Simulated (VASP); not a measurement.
A (110) film of CdTe (zinc blende) is held to a substrate: both in-plane axes are strained alike, while the normal axis and the ions relax (no surfaces; a periodic cell). The unstrained cell:

```cif
data_Cd2Te2
_chemical_formula_sum 'Cd2 Te2'
_space_group_name_H-M_alt 'P 1'
_space_group_IT_number 1
_cell_length_a 6.39871
_cell_length_b 4.53348
_cell_length_c 4.53348
_cell_angle_alpha 90.000
_cell_angle_beta 90.000
_cell_angle_gamma 90.000
loop_
_space_group_symop_operation_xyz
  'x, y, z'
loop_
_atom_site_label
_atom_site_type_symbol
_atom_site_fract_x
_atom_site_fract_y
_atom_site_fract_z
_atom_site_occupancy
Cd1 Cd 0.00000 0.00000 0.00000 1
Cd2 Cd 0.50000 0.50000 0.50000 1
Te1 Te 0.25000 0.00000 0.50000 1
Te2 Te 0.75000 0.50000 0.00000 1
```

Method: LDA (Ceperley-Alder, Perdew-Zunger), VASP's LDA PAW potentials (set 64) (plane waves; VASP). The films relaxed at 500 eV, and energies and bands are at 400 eV on a 4×5×5 Γ-centred mesh. The in-plane strain counts from the cell above, which was relaxed at 400 eV. At 500 eV the crystal is slightly larger, so the +0 row is already a little compressed in plane (its normal axis is 4.551 Å, not 4.533 Å), which adds to the energy's asymmetry between compression and tension. The normal strain counts from the +0 row, and scatters by a few tenths of a percent about a smooth curve; gaps come from mesh and path in this cell's own zone, into which the crystal's zone is folded, and 0.00 means none. mBJ runs use the same cells.

Unless said otherwise, spin-orbit coupling is left out, though it shifts the bands of the heavy elements here.

```json
[
 {"in-plane strain (%)": "-3", "strain along the normal (%)": "(withheld)", "E over the lowest row (meV/atom)": "(withheld)", "gap, LDA (eV)": "(withheld)", "gap, mBJ (eV)": "(withheld)"},
 {"in-plane strain (%)": "-2", "strain along the normal (%)": "+2.10", "E over the lowest row (meV/atom)": "7.1", "gap, LDA (eV)": "0.59", "gap, mBJ (eV)": "1.85"},
 {"in-plane strain (%)": "-1", "strain along the normal (%)": "+1.04", "E over the lowest row (meV/atom)": "2.0", "gap, LDA (eV)": "0.62", "gap, mBJ (eV)": "1.89"},
 {"in-plane strain (%)": "+0", "strain along the normal (%)": "+0.00", "E over the lowest row (meV/atom)": "0.0", "gap, LDA (eV)": "0.63", "gap, mBJ (eV)": "1.91"},
 {"in-plane strain (%)": "+1", "strain along the normal (%)": "-0.75", "E over the lowest row (meV/atom)": "0.9", "gap, LDA (eV)": "0.56", "gap, mBJ (eV)": "1.84"},
 {"in-plane strain (%)": "+2", "strain along the normal (%)": "-1.78", "E over the lowest row (meV/atom)": "4.7", "gap, LDA (eV)": "0.46", "gap, mBJ (eV)": "1.73"},
 {"in-plane strain (%)": "+3", "strain along the normal (%)": "(withheld)", "E over the lowest row (meV/atom)": "(withheld)", "gap, LDA (eV)": "(withheld)", "gap, mBJ (eV)": "(withheld)"}
]
```

### Question
Complete the blanks.

### Answer

- -3, strain along the normal (%): +3.14
- -3, E over the lowest row (meV/atom): 14.9
- -3, gap, LDA (eV): 0.55
- -3, gap, mBJ (eV): 1.80
- +3, strain along the normal (%): -2.61
- +3, E over the lowest row (meV/atom): 11.5
- +3, gap, LDA (eV): 0.35
- +3, gap, mBJ (eV): 1.62

Runs of the series that failed, ran out of time, didn't relax or are held back are left out.

The compound is CdTe in the zinc blende structure.
